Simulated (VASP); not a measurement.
Input:

```
CELL_PARAMETERS angstrom
      0.00000     2.50601     2.64110
      2.58977     0.00000     2.64110
      2.58977     2.50601     0.00000
ATOMIC_POSITIONS crystal
  Li 0.00000 0.00000 0.00000
  Cl 0.48932 0.51068 0.51068
```

The numbers are results of PBE GGA, VASP's PBE PAW potentials (set 64) (plane waves; VASP), not measurements. Settings: 520 eV cut-off, 8×8×8 Γ-centred mesh, Gaussian smearing of 0.050 eV, potentials Li_sv Cl.

Question: Estimate the energy per atom (σ→0), band gap (on the k-mesh) with the smallest direct gap where there is one.

Answer: 
```
Property                                      Value
-----------------------------------  --------------
band gap (on the k-mesh)                    6.19 eV
smallest direct gap (on the k-mesh)         6.19 eV
energy per atom (σ→0)                -3.690 eV/atom
```

Only differences to runs with the same potentials and settings are physical.

The compound is LiCl in the rock salt structure. The cell was not relaxed at this level, atoms are displaced from their ideal sites.
